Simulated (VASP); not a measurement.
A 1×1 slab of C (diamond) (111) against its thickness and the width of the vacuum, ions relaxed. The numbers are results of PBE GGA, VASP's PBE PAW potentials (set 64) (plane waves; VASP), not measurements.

No starting magnetic moments were set, and the 1×1 cell leaves no room for larger reconstructions. The slab is cut between the close planes, which leaves three loose bonds an atom; the usual cut leaves one.

```csv
slab and vacuum,surface energy (J/m²),work function (eV)
"6 layers, 4 Å",___,___
"6 layers, 6 Å",12.26,7.76
"6 layers, 8 Å",12.26,7.78
"6 layers, 10 Å",12.26,7.78
"2 layers, 15 Å",10.87,7.27
"4 layers, 15 Å",12.13,7.39
"6 layers, 15 Å",12.25,7.78
"8 layers, 15 Å",12.30,7.79
"10 layers, 15 Å",12.31,7.77
"12 layers, 15 Å",12.30,7.77
"16 layers, 15 Å",12.30,7.77
"20 layers, 15 Å",___,___
"6 layers, 20 Å",12.25,7.78
"6 layers, 30 Å",12.25,7.78
```

Question: Some entries are withheld; supply them.

Answer: 
- 6 layers, 4 Å, surface energy (J/m²): 12.25
- 6 layers, 4 Å, work function (eV): 7.49
- 20 layers, 15 Å, surface energy (J/m²): 12.30
- 20 layers, 15 Å, work function (eV): 7.77

Runs of the series that failed, ran out of time, didn't relax or are held back are left out.

The cell is a thin slab with vacuum, built from C (diamond).
